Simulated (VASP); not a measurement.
VASP runs on Dy (space group P6_3/mmc) share one base input (PBE GGA, plane waves, VASP's PBE PAW potentials (set 64)) and change the settings named in each case.

### INCAR
```
NELM = 100   # most electronic steps
ISPIN = 2   # spin-polarised
PREC = Accurate
ISMEAR = 0   # Gaussian
GGA = PE   # PBE
LCHARG = .False.
ENCUT = 300   # plane-wave cut-off (eV)
SYSTEM = Dy
ALGO = Normal   # blocked Davidson
EDIFF = 1E-6   # SCF stop (eV)
LWAVE = .False.
LASPH = .True.   # aspherical one-centre terms
LORBIT = 11   # lm-projected
ISIF = 2
LMAXMIX = 6   # l cut-off of mixed one-centre charges
LREAL = .False.   # projection in real space or not
SIGMA = 0.2   # width (eV)
```

### KPOINTS
```
Automatic mesh
0
Gamma
10 10 6
0 0 0
```

**POSCAR**
```
Dy
3.7134320
  1.0000000000   0.0000000000   0.0000000000
 -0.5000000000   0.8660252833   0.0000000000
  0.0000000000   0.0000000000   1.5317283311
Dy
2
Cart
 -0.0000005000   0.5773504776   0.3829320828
  0.5000005000   0.2886748058   1.1487962483
```

POTCAR, in this order: Dy (PBE.64 set). Program: vasp_std. The INCAR's line for the spin-polarised start is left out here.

| change | E(σ→0) (eV/atom) | pressure (GPa) | spin moment (μB per two-atom cell) | −TS (eV) |
|---|---|---|---|---|
| base run | -7.8121 | -0.75 | 9.74 | -0.2461 |
| EDIFF = 1E-01 | -7.8485 | -16.67 | 9.80 | -0.1929 |
| EDIFF = 1E-02 | -7.8037 | 4.84 | 9.80 | -0.2964 |
| EDIFF = 1E-03 | -7.8109 | 1.51 | 9.74 | -0.2506 |
| EDIFF = 1E-04 | -7.8121 | -0.05 | 9.73 | -0.2460 |
| EDIFF = 1E-05 | -7.8120 | -0.63 | 9.74 | -0.2464 |
| EDIFF = 1E-06 | -7.8121 | -0.75 | 9.74 | -0.2461 |
| EDIFF = 1E-08 | -7.8121 | -0.79 | 9.74 | -0.2461 |
| EDIFF = 1E-10 | -7.8121 | -0.78 | 9.74 | -0.2461 |
| EDIFF = 1E-12 (crashed) | - | - | - | - |
| IVDW = 10 | -10.2823 | -4.06 | 9.74 | -0.2461 |
| IVDW = 11 | -8.1523 | -2.58 | 9.74 | -0.2461 |
| GGA = RP, IVDW = 11 | -8.0083 | -0.19 | 9.80 | -0.2317 |
 Energies of different potentials or functionals have different zeros. At this cut-off the stress carries a Pulay error, which pulls relaxed volumes low. The run has a spin-polarised start.

The structure comes from a computed database's Dy entry; how it stands against other phases isn't given here. The cell was not relaxed at this level, and it may have been scaled. The spin order is the ferromagnetic one that the start imposed (5 μB on each atom); others were not tried in this run.
